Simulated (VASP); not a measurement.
These are PBE GGA, VASP's PBE PAW potentials (set 64) (plane waves; VASP 6.6.1) values and carry that method's errors.

A VASP calculation is set up with these files.

**KPOINTS**
```
Automatic mesh
0
Gamma
4 4 1
0 0 0
```

POSCAR:
```
ZnO(110) slab
1.0
  5.3007135557   0.0000000000   0.0000000000
  0.0000000000   5.6943576625   0.0000000000
  0.0000000000   0.0000000000  25.0366364888
Zn O
12 12
Cart
  0.1322198651   4.9934806299  16.3820534440
  2.7825766430   3.5480558639  16.3820534440
  5.2876879676   2.3366865826  15.0435732908
  2.6373311897   0.5104922486  15.0435732908
  5.2852770552   5.2103283210  13.3083767915
  2.6349202773   3.3312081727  13.3083767915
  5.2852770552   2.3631494898  11.7282596973
  2.6349202773   0.4840293415  11.7282596973
  5.2876879676   5.1838654139   9.9930631980
  2.6373311897   3.3576710799   9.9930631980
  0.1322198651   2.1463017986   8.6545830448
  2.7825766430   0.7008770326   8.6545830448
  1.9807729160   5.2553025862  16.6382709735
  4.6311296939   3.2862339075  16.6382709735
  1.9928898823   2.3937781043  14.9838648385
  4.6432466602   0.4534007269  14.9838648385
  1.9971971606   5.2331935359  13.3605322163
  4.6475539384   3.3083429578  13.3605322163
  1.9971971606   2.3860147047  11.6761042725
  4.6475539384   0.4611641266  11.6761042725
  1.9928898823   5.2409569356  10.0527716503
  4.6432466602   3.3005795582  10.0527716503
  1.9807729160   2.4081237550   8.3983655153
  4.6311296939   0.4390550763   8.3983655153
```

INCAR:
```
SYSTEM = ZnO(110) slab
PREC = Normal; ENCUT = 450; LREAL = Auto
LASPH = .TRUE.
EDIFF = 1E-6; NELM = 100; NELMIN = 4
ALGO = Normal; LMAXMIX = 4
ISMEAR = 0; SIGMA = 0.05
GGA = PE
LWAVE = .FALSE.; LCHARG = .FALSE.; LORBIT = 11
LVHAR = .TRUE.
DIPOL = 0.5 0.5 0.5
LDIPOL = .TRUE.; IDIPOL = 3
```

POTCAR, in this order: Zn O (PBE.64 set). Program: vasp_std. Read from the step before: WAVECAR.

What will the output report for the number of irreducible k-points (NKPTS), largest plane-wave count, number of space-group operations, FFT grid (NGX, NGY, NGZ)?

The number of irreducible k-points (NKPTS) comes out as 9, the largest plane-wave count is 16424 and the number of space-group operations comes out as 4. The FFT grid (NGX, NGY, NGZ) is 28 × 30 × 140.

The cell is a thin slab with vacuum, built from ZnO (wurtzite): (110) face.
